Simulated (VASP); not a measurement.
Write the native input for VASP 6.6.1 that does the following.

| Item | Value |
| --- | --- |
| Task | single point |
| Functional | PBE |
| Potentials or basis | VASP PAW PBE potentials, release 64 (Nb_sv, Si, N) |
| Cutoff | 520 eV |
| k mesh | 4 × 4 × 4 |
| Occupations | gaussian, width 0.05 eV |
| Spin | no spin polarisation |
| Further INCAR settings | PREC = Normal; LREAL = Auto; ALGO = Fast; EDIFF = 1e-05 |

The structure of NbSiN3 lies in POSCAR:

```
NbSiN3
1.0
    2.6694530000     -5.0357400000      0.0000000000
    2.6694530000      5.0357400000      0.0000000000
   -0.8796490000      0.0000000000      5.1431770000
Nb Si N
2 2 6
Direct
    0.9564410000      0.6122170000      0.6738780000
    0.6122170000      0.9564410000      0.6738780000
    0.3441600000      0.0293250000      0.2201060000
    0.0293250000      0.3441600000      0.2201060000
    0.1463330000      0.1463330000      0.2936080000
    0.7164990000      0.2431230000      0.3722020000
    0.2431230000      0.7164990000      0.3722020000
    0.6952700000      0.6952700000      0.7500110000
    0.9228180000      0.3342590000      0.8922870000
    0.3342590000      0.9228180000      0.8922870000
```

The cell was built by a generator and needn't be a form met in nature.

The input as run:

INCAR

```
PREC = Normal ; ENCUT = 520
EDIFF = 1E-5 ; ISMEAR = 0
SIGMA = 0.05 ; LREAL = Auto
LASPH = T ; NELM = 80
ALGO = Fast ; ISIF = 2
LWAVE = F ; LCHARG = F
GGA = PE
```

KPOINTS

```
regular mesh
0
Gamma
  4 4 4
```

Potentials or basis: VASP PAW PBE potentials, release 64 (Nb_sv, Si, N).

Launch:

```console
$ cat potpaw_PBE.64/Nb_sv/POTCAR potpaw_PBE.64/Si/POTCAR potpaw_PBE.64/N/POTCAR > POTCAR
$ mpirun -np 1 vasp_std > vasp.out
```

Results of the run:

The pressure is 0.0 GPa, the largest force is 0.009 eV/Å and the band gap on the k mesh is 1.39 eV, indirect (least direct gap 1.52 eV).

Wall time 4.1 min on 1 thread of AMD EPYC 7R43 64-Core Processor (Zen 3), on a shared host, peak memory 0.19 GiB.
